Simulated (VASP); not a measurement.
Level of theory: PBEsol GGA, VASP's PBE PAW potentials (set 64) (plane waves; VASP).

VASP ran on this input.

**INCAR**
```
# general
SYSTEM  = CdAs2
PREC    = Accurate
ENCUT   = 300
LREAL   = .FALSE.
LASPH   = .TRUE.

# electronic loop
EDIFF   = 1E-6
NELM    = 100
ALGO    = Normal
LMAXMIX = 4

# smearing
ISMEAR  = -1
SIGMA   = 0.1

# functional
GGA     = PS

# ions
ISIF    = 2

# output
LWAVE   = .FALSE.
LCHARG  = .FALSE.
```

**KPOINTS**
```
Automatic
0
gamma
7 7 7
0 0 0
```

### POSCAR
```
CdAs2
8.038120
 -0.5000000000   0.5000000000   0.2939511975
  0.5000000000  -0.5000000000   0.2939511975
  0.5000000000   0.5000000000  -0.2939511975
Cd As
2 4
Direct
  0.7500000000   0.2500000000   0.5000000000
  0.0000000000   0.0000000000   0.0000000000
  0.3750000000   0.5632900000   0.6882900000
  0.3132900000   0.1250000000   0.6882900000
  0.8750000000   0.6867100000   0.3117100000
  0.4367100000   0.6250000000   0.3117100000
```

POTCAR, in this order: Cd As (PBE.64 set). Program: vasp_std.

Output

File OSZICAR:
```
       N       E                     dE             d eps       ncg     rms          rms(c)
DAV:   1     0.189786427148E+03    0.18979E+03   -0.15099E+04  2096   0.959E+02
DAV:   2    -0.136604307165E+02   -0.20345E+03   -0.20029E+03  2458   0.261E+02
DAV:   3    -0.237536464780E+02   -0.10093E+02   -0.10044E+02  2398   0.588E+01
DAV:   4    -0.238901714534E+02   -0.13652E+00   -0.13621E+00  2674   0.583E+00
DAV:   5    -0.238915053589E+02   -0.13339E-02   -0.13335E-02  2520   0.612E-01    0.762E+00
DAV:   6    -0.231479067114E+02    0.74360E+00   -0.19421E+00  2536   0.136E+01    0.604E+00
DAV:   7    -0.230758151155E+02    0.72092E-01   -0.63519E-01  2452   0.423E+00    0.265E+00
DAV:   8    -0.230692689473E+02    0.65462E-02   -0.73693E-02  2328   0.289E+00    0.430E-01
DAV:   9    -0.230679901792E+02    0.12788E-02   -0.13896E-02  2454   0.133E+00    0.871E-02
DAV:  10    -0.230677530455E+02    0.23713E-03   -0.12171E-03  2458   0.349E-01    0.453E-02
DAV:  11    -0.230677922493E+02   -0.39204E-04   -0.80647E-04  2702   0.226E-01    0.289E-02
DAV:  12    -0.230677668297E+02    0.25420E-04   -0.20115E-04  2452   0.130E-01    0.857E-03
DAV:  13    -0.230677687178E+02   -0.18880E-05   -0.10339E-05  2290   0.177E-02    0.283E-03
DAV:  14    -0.230677685133E+02    0.20452E-06   -0.14579E-06  1534   0.983E-03
   1 F= -.23067769E+02 E0= -.23064962E+02  d E =-.561257E-02
```

**OUTCAR**
```
------------------------ aborting loop because EDIFF is reached ----------------------------------------
  FORCE on cell =-STRESS in cart. coord.  units (eV):
  Direction    XX          YY          ZZ          XY          YZ          ZX
  --------------------------------------------------------------------------------------
  Total       -0.6778253     -0.6778253     -1.2710072      0.0000000      0.0000000      0.0000000
  in kB       -7.1136034     -7.1136034    -13.3388962      0.0000000      0.0000000      0.0000000
  external PRESSURE =      -9.1887010 kB  Pullay stress =       0.0000000 kB
  volume of cell :      152.66
      direct lattice vectors                 reciprocal lattice vectors
    -4.019060000  4.019060000  2.362815000     0.000000000  0.124407200  0.211611997
     4.019060000 -4.019060000  2.362815000     0.124407200  0.000000000  0.211611997
     4.019060000  4.019060000 -2.362815000     0.124407200  0.124407200  0.000000000
  FREE ENERGIE OF THE ION-ELECTRON SYSTEM (eV)
  ---------------------------------------------------
  free  energy   TOTEN  =       -23.0677685133 eV

  energy  without entropy=      -23.0621559412  energy(sigma->0) =      -23.06496223
```
(Selected blocks of OUTCAR.)

### OUTCAR
```
 val. band max:        2.5535576836   @ k =   0.0000   0.0000   0.0000

 cond. band min:       2.7661313928   @ k =  -0.1429   0.1429   0.0000


 Fermi energy:         2.5623862761

 k-point     1 :       0.0000    0.0000    0.0000
  band No.  band energies     occupation
      1     -10.8375      2.00000
      2      -8.0969      2.00000
      3      -8.0969      2.00000
      4      -6.2727      2.00000
      5      -5.9692      2.00000
      6      -5.9390      2.00000
      7      -5.9390      2.00000
      8      -5.8519      2.00000
      9      -5.7654      2.00000
     10      -5.7201      2.00000
     11      -5.7104      2.00000
     12      -5.6321      2.00000
     13      -5.6321      2.00000
     14      -4.2258      2.00000
     15      -2.8047      2.00000
     16      -1.7053      2.00000
     17      -0.1449      2.00000
     18      -0.1449      2.00000
     19       0.3457      2.00000
     20       0.3572      2.00000
     21       1.5140      1.99994
     22       1.5140      1.99994
     23       2.5536      1.04411
     24       5.2683      0.00000
     25       5.5517      0.00000
     26       5.5517      0.00000

 k-point     2 :       0.1429    0.0000   -0.0000
  band No.  band energies     occupation
      1     -10.7286      2.00000
      2      -8.5960      2.00000
      3      -7.6774      2.00000
      4      -6.2813      2.00000
      5      -6.0275      2.00000
      6      -5.9258      2.00000
      7      -5.8493      2.00000
      8      -5.8383      2.00000
      9      -5.7811      2.00000
     10      -5.7313      2.00000
     11      -5.7043      2.00000
     12      -5.6203      2.00000
     13      -5.5394      2.00000
     14      -4.5037      2.00000
     15      -2.6494      2.00000
     16      -1.6486      2.00000
     17      -0.8105      2.00000
     18      -0.3533      2.00000
     19       0.1840      2.00000
     20       0.4743      2.00000
     21       1.3711      1.99999
     22       2.0206      1.99117
...
```

At this cut-off the stress carries a Pulay error, which pulls relaxed volumes low.

The structure comes from a computed database's CdAs2 entry; how it stands against other phases isn't given here. The cell was not relaxed at this level. The run is one of a series of settings (KPOINTS 7×7×7 Γ-centred mesh against the base run), some of them coarse on purpose.
